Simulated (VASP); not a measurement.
VASP runs on GaAs (space group F-43m) share one base input (PBE GGA, plane waves, VASP's PBE PAW potentials (set 64)) and change the settings named in each case.

**KPOINTS**
```
kpoints
0
G
 7 7 7
0 0 0
```

File POSCAR:
```
GaAs
1
    0.0000000000     2.9346040000     2.9346040000
    2.9346040000     0.0000000000     2.9346040000
    2.9346040000     2.9346040000     0.0000000000
Ga As
1 1
Direct
  0.0000000000   0.0000000000   0.0000000000
  0.2500000000   0.2500000000   0.2500000000
```

INCAR:
```
# general
SYSTEM =GaAs
PREC   =Accurate
ENCUT  =300
LREAL  =.FALSE.
LASPH  =.TRUE.

# electronic loop
EDIFF  =1E-6
NELM   =100
ALGO   =Normal
LMAXMIX=4

# smearing
ISMEAR =0
SIGMA  =0.2

# functional
GGA    =PE

# ions
ISIF   =2

# output
LWAVE  =.FALSE.
LCHARG =.FALSE.
```

POTCAR, in this order: Ga_d As (PBE.64 set). Program: vasp_std.

| change | E (eV/atom) | P (GPa) | −TS (eV) |
|---|---|---|---|
| base run | -4.1175 | -3.21 | -0.0012 |
| GGA removed, POTCAR Ga_d As (LDA.64 set) | -4.7340 | -7.30 | -0.0012 |
| GGA_COMPAT = .FALSE., LNONCOLLINEAR = .TRUE., LSORBIT = .TRUE., MAGMOM = 0.0 0.0 0.0 0.0 0.0 0.0, program vasp_ncl | -4.1266 | -3.23 | -0.0010 |
| KPOINTS 5×5×5 Γ-centred mesh | -4.0935 | -2.99 | -0.0025 |
 Energies of different potentials or functionals have different zeros.

The structure comes from a computed database's GaAs entry, with the cell scaled; how it stands against other phases isn't given here. The cell was not relaxed at this level: it is stretched, hence the negative pressures, and the base run shows no band gap on its mesh.
